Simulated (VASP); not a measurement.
ZrO2 (fluorite) is relaxed at rising pressure, each step from the one before. Symmetry mostly holds the structure type, and other phases were not tried. The k-mesh is the same at every pressure.

Input:

Space group Fm-3m (No. 225); a = 5.0674 Å, b = 5.0674 Å, c = 5.0674 Å, α = 90.00°, β = 90.00°, γ = 90.00°

```
atom  site  symmetry       x       y       z
----  ----  --------  ------  ------  ------
Zr      4a      m-3m  0.0000  0.0000  0.0000
O       8c      -43m  0.2500  0.2500  0.2500
```
(The calculation used a cell of 3 atoms; values per cell refer to that cell.)

The numbers are results of PBEsol GGA, VASP's PBE PAW potentials (set 64) (plane waves; VASP 6.6.1), not measurements. Settings: 620 eV cut-off, 8×8×8 Γ-centred mesh, Gaussian smearing of 0.050 eV, potentials Zr_sv O.

```tsv
P (GPa)	V (Å³/atom)	H − H(0) (eV/atom)	space group	gap on the mesh (eV)	k-mesh
0	10.84	0.000	Fm-3m	3.32	8×8×8
5	10.63	0.335	Fm-3m	3.37	8×8×8
10	10.45	0.665	Fm-3m	3.41	8×8×8
20	(withheld)	(withheld)	Fm-3m	3.49	8×8×8
30	9.85	1.931	Fm-3m	3.56	8×8×8
45	(withheld)	(withheld)	Fm-3m	3.65	8×8×8
```

Fill in the missing entries.

- 45, V (Å³/atom): 9.48
- 45, H − H(0) (eV/atom): 2.836
- 20, V (Å³/atom): 10.13
- 20, H − H(0) (eV/atom): 1.307

Pressures at which the relaxation failed are left out.

The compound is ZrO2 in the fluorite structure, the high-temperature cubic form, which is unstable at 0 K; the monoclinic form is the stable one at zero pressure, and denser orthorhombic forms take over under pressure.
